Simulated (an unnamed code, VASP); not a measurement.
# TiSe2: VASP beside the unnamed code, part 2 of 2

One calculation is typed for both programs; each brings its own data sets. How far apart do they land? Of the first pair: The structure shown is the start of the unnamed-code relaxation below; VASP solves that cell, so the two are compared at the walk's first step.

VASP 6.6.1 and the unnamed code.

So far. Step 4 (Comparison): The forces differ by 16 meV/Å r.m.s., which is 39.3 % of the r.m.s. force of 0.040 eV/Å (both taken over all components). Where the cell holds vacuum, a pressure given here is an average over it and none of the material. Step 5 (unnamed code: relaxation, PBEsol): This is the run of step 2 again, met here at its other cell.

## (6) VASP: single point, PBEsol, relaxed cell, pair 2

Level of this step: PBEsol, no spin polarisation; plane waves and PAW (Ti_sv, Se) (VASP).

The same cell, functional, mesh and smearing now go to VASP, with its own data sets.

INCAR reads:

```
SYSTEM = TiSe2
PREC = Accurate
ENCUT = 400
EDIFF = 1E-06
NELM = 120
ISMEAR = 0
SIGMA = 0.1
LREAL = .FALSE.
ALGO = Normal
GGA = PS
NBANDS = 18
LASPH = .TRUE.
LORBIT = 11
LWAVE = .FALSE.
LCHARG = .FALSE.
ISIF = 2
LDIPOL = .TRUE.
IDIPOL = 3
DIPOL = 0.5 0.5 0.334
LVHAR = .TRUE.
GGA_COMPAT = .FALSE.
NELMDL = -8
KPAR = 2
```

POSCAR reads:

```
TiSe2
1.0
    3.4655536245      0.0000000000      0.0000000000
   -1.7327768122      3.0012574770      0.0000000000
    0.0000000000      0.0000000000     29.9272000000
Ti Se
1 2
Direct
    0.0000000000      0.0000000000      0.3341441899
    0.3333333333      0.6666666667      0.3859930893
    0.6666666667      0.3333333333      0.2822952905
```

KPOINTS reads:

```
Automatic mesh
0
Gamma
15 15 1
0 0 0
```

PAW data sets: Ti_sv and Se (PBE family, release 64).

The run is started by

```console
$ mpirun -np 2 vasp_std
```

Numbers of over 12 decimals in the logs are rounded to 6 here.

Log:

```text
[banner, memory and clock lines left out]
running    2 mpi-ranks, on    1 nodes
[...]
[... a notice as in an earlier step ...]

 LDA part: xc-table for (Slater+PW92), standard interpolation
 POSCAR, INCAR and KPOINTS ok, starting setup
[...]
entering main loop
       N       E                     dE             d eps       ncg     rms          rms(c)
DAV:   1     0.155719433681E+03    0.15572E+03   -0.95413E+03  1188   0.819E+02
DAV:   2     0.232772223924E+00   -0.15549E+03   -0.15236E+03  1320   0.228E+02
DAV:   3    -0.213415022939E+02   -0.21574E+02   -0.21461E+02  1672   0.780E+01
DAV:   4    -0.223269488318E+02   -0.98545E+00   -0.98361E+00  1366   0.155E+01
[...]
DAV:  25    -0.193737316886E+02   -0.23401E-05   -0.82912E-08   822   0.164E-03    0.977E-04
DAV:  26    -0.193737346464E+02   -0.29577E-05   -0.18794E-07   820   0.229E-03    0.298E-04
DAV:  27    -0.193737355576E+02   -0.91128E-06   -0.17635E-08   682   0.908E-04
   1 F= -.19373736E+02 E0= -.19371626E+02  d E =-.421827E-02
```

From OUTCAR (step 6):

```text
  Total       -0.0002983     -0.0002983      0.0146005     -0.0000000      0.0000000      0.0000000
  in kB       -0.0015353     -0.0015353      0.0751513     -0.0000000      0.0000000      0.0000000
  external PRESSURE =       0.0240269 kB  Pullay stress =       0.0000000 kB

 POSITION                                       TOTAL-FORCE (eV/Angst)
 -----------------------------------------------------------------------------------
      0.00000      0.00000     10.00000        -0.000000      0.000000     -0.000000
     -0.00000      2.00084     11.55169         0.000000      0.000000      0.035090
      1.73278      1.00042      8.44831         0.000000     -0.000000     -0.035090
 -----------------------------------------------------------------------------------
    total drift:                               -0.000000     -0.000000      0.000143

  FREE ENERGIE OF THE ION-ELECTRON SYSTEM (eV)
  ---------------------------------------------------
  free  energy   TOTEN  =       -19.3737355576 eV

  energy  without entropy=      -19.3695172846  energy(sigma->0) =      -19.37162642

[... 1 part as in an earlier step ...]

[... 2 further parts left out ...]
[key lines of the parts left out:]
E-fermi :  -3.2585
```

The run ends at a pressure of 0.00 GPa, with forces up to 0.035 eV/Å.

## (7) Comparison

What differs besides the data sets and the points named for the pairs above, as far as they apply: the data sets hold 44 valence electrons in the unnamed code (on its PAW soft_1 files) and 24 in VASP. Total energies have different zeros and are not compared.

The largest component of a force difference here is 35 meV/Å. Where the cell holds vacuum, a pressure given here is an average over it and none of the material.

## (8) the unnamed code: relaxation, PBEsol

This run makes the geometry at which the two programs are then compared.

The structure compared here is the end of the unnamed-code relaxation.

input.yaml reads:

```yaml
crystal:
  lattice:
    - [3.4655536245, 0.0, 0.0]
    - [-1.7327768122, 3.001257477, 0.0]
    - [0.0, 0.0, 29.9272]
  atoms:
    - { symbol: Ti, position: [0.0, 0.0, 0.3341441899] }
    - { symbol: Se, position: [0.3333333333, 0.6666666667, 0.3859930893] }
    - { symbol: Se, position: [0.6666666667, 0.3333333333, 0.2822952905] }
  periodic: [true, true, false]
kpoints:
  mp_grid: { grid: [15, 15, 1] }
hamiltonian:
  xc: pbesol
  pseudopotentials: { kind: paw, paw: { folder: soft_1 }, xc_functional: pbe }
scf:
  occupations: { method: methfessel_paxton, width: 0.2 }
output:
  forces: true
  stress: true
  eigenvalues: true
  write_density: true
  write_potential: true
  elf: true
  volumetric_format: npy
relax:
  adjacent_minimum: "off"
  f_tol: 0.001
  max_steps: 60
  cell: { stress_2d_tol: 0.002 }
```

The run is started by

```console
$ dft run input.yaml --threads 4 --pin off --max-ram 16384MiB --backend cpu --events-out ev --progress --plain --runs-dir out
```

Log:

```text
[...]
Crystal: 3 atoms, lattice volume = 311.273 Å³
Basis set: ecut = 420 eV, 6059 PW (Γ), exchange–correlation on 48×48×432 points (8 copies of the dense FFT grid, shifted against one another)
Bands: 27, of which v1, the nominal top of the filled ones, is band 22 counted from 1 (21 counted from 0)
Symmetry: 12 space group operations
[...]
k-points: 27 of 225
[...]
--- Relaxed structure (4 steps of the walk, 4 accepted, 1 SCFs on fresh bases) ---
[...]
cell:  # Å, volume = 311.3572 Å³
    - [3.466020, -2.8871499110962743e-11, 0]
    - [-1.733010, 3.001661, 0]
    - [0, 0, 29.9272]
  atoms:
    - { symbol: Ti, position: [0, 0, 0.3341441899] }
    - { symbol: Se, position: [0.333333, 0.666667, 0.385977] }
    - { symbol: Se, position: [0.666667, 0.333333, 0.282312] }
[key lines of the parts left out:]
SCF converged after 8 iterations
Free energy (F): -13325.672646 eV
Fermi energy:    -5.320412 eV
P = ½ c Tr σ = 0.0001 N/m
```

The job ended after 37 s (4 threads of Arm Neoverse N1, shared host; peak memory 0.75 GiB).

## (9) VASP: single point, PBEsol, relaxed cell, pair 3

The same cell, functional, mesh and smearing now go to VASP, with its own data sets.

INCAR: that of step 6 with these lines changed.

```diff
@@ -5,4 +5,4 @@
 NELM = 120
-ISMEAR = 0
-SIGMA = 0.1
+ISMEAR = 1
+SIGMA = 0.2
 LREAL = .FALSE.
```

POSCAR reads:

```
TiSe2
1.0
    3.4660201140      0.0000000000      0.0000000000
   -1.7330100570      3.0016614687      0.0000000000
    0.0000000000      0.0000000000     29.9272000000
Ti Se
1 2
Direct
    0.0000000000      0.0000000000      0.3341441899
    0.3333333333      0.6666666667      0.3859768077
    0.6666666667      0.3333333333      0.2823115721
```

KPOINTS is that of step 6.

The run is started by

```console
$ mpirun -np 2 vasp_std
```

Log:

```text
[... set-up lines as in an earlier step ...]
 entering main loop
       N       E                     dE             d eps       ncg     rms          rms(c)
DAV:   1     0.159194972278E+03    0.15919E+03   -0.95386E+03  1188   0.823E+02
DAV:   2     0.110770108641E+01   -0.15809E+03   -0.15433E+03  1294   0.229E+02
DAV:   3    -0.213647571201E+02   -0.22472E+02   -0.22353E+02  1706   0.792E+01
DAV:   4    -0.223236754027E+02   -0.95892E+00   -0.95640E+00  1330   0.155E+01
[...]
DAV:  25    -0.193710372634E+02   -0.23412E-05   -0.83024E-08   820   0.164E-03    0.954E-04
DAV:  26    -0.193710402176E+02   -0.29543E-05   -0.16899E-07   814   0.202E-03    0.230E-04
DAV:  27    -0.193710410607E+02   -0.84301E-06   -0.13325E-08   642   0.629E-04
   1 F= -.19371041E+02 E0= -.19371640E+02  d E =0.179664E-02
```

From OUTCAR (step 9):

```text
  Total       -0.0013788     -0.0013788      0.0141286      0.0000000      0.0000000      0.0000000
  in kB       -0.0070952     -0.0070952      0.0727026      0.0000000      0.0000000      0.0000000
  external PRESSURE =       0.0195041 kB  Pullay stress =       0.0000000 kB

 POSITION                                       TOTAL-FORCE (eV/Angst)
 -----------------------------------------------------------------------------------
      0.00000      0.00000     10.00000         0.000000      0.000000      0.000000
     -0.00000      2.00111     11.55121         0.000000      0.000000      0.034842
      1.73301      1.00055      8.44879        -0.000000     -0.000000     -0.034842
 -----------------------------------------------------------------------------------
    total drift:                               -0.000000     -0.000000      0.000142

  FREE ENERGIE OF THE ION-ELECTRON SYSTEM (eV)
  ---------------------------------------------------
  free  energy   TOTEN  =       -19.3710410607 eV

  energy  without entropy=      -19.3728376994  energy(sigma->0) =      -19.37163994

[... 1 part as in an earlier step ...]

[... 2 further parts left out ...]
[key lines of the parts left out:]
E-fermi :  -3.2442
```

The run ends at a pressure of 0.00 GPa, with forces up to 0.035 eV/Å.

## (10) Comparison

What differs besides the data sets and the points named for the pairs above, as far as they apply: the data sets hold 44 valence electrons in the unnamed code (on its PAW soft_1 files) and 24 in VASP; the cutoff is 420 eV in the unnamed code and 400 eV in VASP. Total energies have different zeros and are not compared.

The largest component of a force difference here is 35 meV/Å. Where the cell holds vacuum, a pressure given here is an average over it and none of the material.

## (11) What came out

```json
{
  "r.m.s. force difference (single point, PBEsol, start cell, pair 1)": "16 meV/Å",
  "r.m.s. force difference (single point, PBEsol, relaxed cell, pair 2)": "16 meV/Å",
  "r.m.s. force difference (single point, PBEsol, relaxed cell, pair 3)": "16 meV/Å"
}
```

In words: The r.m.s. force difference is 16 meV/Å (single point, PBEsol, relaxed cell, pair 2), beyond the 12 meV/Å picked in this series as the mark of a large difference. The data sets hold unlike numbers of valence electrons (44 in the unnamed code and 24 in VASP), so part of the differences may come from the potentials. What causes the difference of the single point, PBEsol, start cell, pair 1 pair stays open here. What causes the difference of the single point, PBEsol, relaxed cell, pair 2 pair stays open here. What causes the difference of the single point, PBEsol, relaxed cell, pair 3 pair stays open here. Such differences can come from data sets, numerical settings and the points named under the comparisons, not from the functional's error against experiment.

[Lines on the potential files, build, host, timing and source positions are cut from VASP's logs without a mark.]

[Logs are printed without paths, hosts, clocks, repeated set-up lines and the standing remarks that a program may print on its own settings, such as how far it seeks lower states.]

[Hosts, paths, dates, database ids (printed as entryN), source tags and the programs' standing remarks are cut or masked in the printed files.]

[VASP runs that did not converge can be left out without a line of their own.]
